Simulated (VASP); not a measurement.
Calculation: PBEsol GGA, VASP's PBE PAW potentials (set 64) (plane waves; VASP).

The input files of a VASP run:

File POSCAR:
```
Ir
1
    0.0000000000     2.7516480867     2.7516480867
    2.7516480867     0.0000000000     2.7516480867
    2.7516480867     2.7516480867     0.0000000000
Ir
2
Direct
  0.7500000000   0.7500000000   0.7500000000
  0.5000000000   0.5000000000   0.5000000000
```

KPOINTS:
```
k-points along high-symmetry lines
15
Line-mode
Reciprocal
  0.000000   0.000000   0.000000 ! GAMMA
  0.500000   0.000000   0.500000 ! X

  0.500000   0.000000   0.500000 ! X
  0.625000   0.250000   0.625000 ! U

  0.375000   0.375000   0.750000 ! K
  0.000000   0.000000   0.000000 ! GAMMA

  0.000000   0.000000   0.000000 ! GAMMA
  0.500000   0.500000   0.500000 ! L

  0.500000   0.500000   0.500000 ! L
  0.500000   0.250000   0.750000 ! W

  0.500000   0.250000   0.750000 ! W
  0.500000   0.000000   0.500000 ! X
```

INCAR:
```
# general
SYSTEM   =  Ir
PREC     =  Accurate
ENCUT    =  400
LREAL    =  F
LASPH    =  T
ICHARG   =  11

# electronic loop
EDIFF    =  1E-7
NELM     =  100
ALGO     =  Normal
LMAXMIX  =  6

# smearing
ISMEAR   =  0
SIGMA    =  0.05

# functional
GGA      =  PS

# output
LWAVE    =  F
LCHARG   =  F
LORBIT   =  11
```

POTCAR, in this order: Ir (PBE.64 set). Program: vasp_std. Read from the step before: CHGCAR.

What VASP printed:

OSZICAR:
```
       N       E                     dE             d eps       ncg     rms          rms(c)
DAV:   1     0.128416675758E+03    0.12842E+03   -0.72202E+03  2340   0.106E+03
DAV:   2    -0.103104209205E+02   -0.13873E+03   -0.12647E+03  2405   0.324E+02
DAV:   3    -0.171862165636E+02   -0.68758E+01   -0.65639E+01  3061   0.737E+01
DAV:   4    -0.173150242814E+02   -0.12881E+00   -0.12640E+00  2649   0.104E+01
DAV:   5    -0.173178511395E+02   -0.28269E-02   -0.28264E-02  2922   0.136E+00
DAV:   6    -0.173179365911E+02   -0.85452E-04   -0.85451E-04  2932   0.221E-01
DAV:   7    -0.173179386656E+02   -0.20745E-05   -0.20750E-05  3019   0.343E-02
DAV:   8    -0.173179387479E+02   -0.82257E-07   -0.81617E-07  2650   0.640E-03
   1 F= -.17317939E+02 E0= -.17316644E+02  d E =-.259024E-02
```

**OUTCAR**
```
 val. band max:        5.9236132055   @ k =   0.5000   0.3750   0.6250

 cond. band min:       5.9531226351   @ k =   0.4643   0.0000   0.4643



 k-point     1 :       0.0000    0.0000    0.0000
  band No.  band energies     occupation
      1      -2.8531      2.00000
      2       0.1495      2.00000
      3       0.1495      2.00000
      4       0.5817      2.00000
      5       0.5817      2.00000
      6       0.5817      2.00000
      7       3.5967      2.00000
      8       3.5967      2.00000
      9       3.5967      2.00000
     10       6.2912      0.00000
     11       6.2912      0.00000
     12      16.3370      0.00000
     13      16.4079      0.00000

 k-point     2 :       0.0357    0.0000    0.0357
  band No.  band energies     occupation
      1      -2.8224      2.00000
      2       0.0809      2.00000
      3       0.1649      2.00000
      4       0.5809      2.00000
      5       0.5809      2.00000
      6       0.6568      2.00000
      7       3.5332      2.00000
      8       3.6100      2.00000
      9       3.6100      2.00000
     10       6.2662      0.00000
     11       6.3119      0.00000
     12      16.2504      0.00000
     13      16.3426      0.00000

 k-point     3 :       0.0714    0.0000    0.0714
  band No.  band energies     occupation
      1      -2.7303      2.00000
      2      -0.0568      2.00000
      3       0.2111      2.00000
      4       0.5784      2.00000
      5       0.5784      2.00000
      6       0.8142      2.00000
      7       3.3538      2.00000
      8       3.6504      2.00000
      9       3.6504      2.00000
     10       6.1919      0.00000
     11       6.3657      0.00000
     12      15.9343      0.00000
     13      16.3568      0.00000

 k-point     4 :       0.1071    0.0000    0.1071
  band No.  band energies     occupation
      1      -2.5780      2.00000
      2      -0.2059      2.00000
      3       0.2879      2.00000
      4       0.5731      2.00000
...
```

This crystal comes out as a metal: the "val. band max" and "cond. band min" are only the highest filled and lowest empty levels on the path, not the edges of a gap, and band 10 is filled at some k-points and empty at others. The density is held fixed in this step, so its total energy and stress have no physical meaning. Unless said otherwise, spin-orbit coupling is left out, though it shifts the bands of the heavy elements here.

The structure was generated: Ir was put into the diamond type (Fd-3m), which need not be its known phase. It was relaxed first, which changed the volume by +12 %.
